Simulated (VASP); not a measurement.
All values below come from r2SCAN meta-GGA, VASP's PBE PAW potentials (set 64) (plane waves; VASP 6.6.1). Each cell was relaxed at this level, without spin-orbit coupling.

Which of these comes out without a gap?
A. SnS2, P-3m1 (164)
B. MgF2, P4_2/mnm (136)
C. CaF2, Fm-3m (225)
D. RuO2, P4_2/mnm (136)

D, RuO2, P4_2/mnm (136). The others have gaps of 8.11 eV (MgF2, P4_2/mnm (136)), 1.92 eV (SnS2, P-3m1 (164)), 7.97 eV (CaF2, Fm-3m (225)).
